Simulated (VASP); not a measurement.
These are PBEsol GGA, VASP's PBE PAW potentials (set 64) (plane waves; VASP) values and carry that method's errors. For the first row: Numerical set-up: 400 eV cut-off, 12×12×12 Γ-centred mesh, tetrahedra with Blöchl corrections, potentials Mg Sn_d.

| system | energy (eV/atom) |
|---|---|
| Mg₃Sn (hypothetical cell, space group Imm2) | -2.4389 |
| Mg (hcp) | -1.7234 |
| Sn (beta) | -4.2599 |

The references are the elements' solids at the same level; no temperature or zero-point terms are added.

### Question
What is the formation energy per atom of Mg3Sn in this hypothetical cell, from hcp Mg and beta Sn?

### Answer
The references average (3×(-1.7234) + 1×(-4.2599))/4 = -2.3575 eV, so the formation energy is -2.4389 − (-2.3575) = -0.081 eV/atom. This is against the elements only and doesn't show that the cell is stable against Mg₂Sn and Mg.
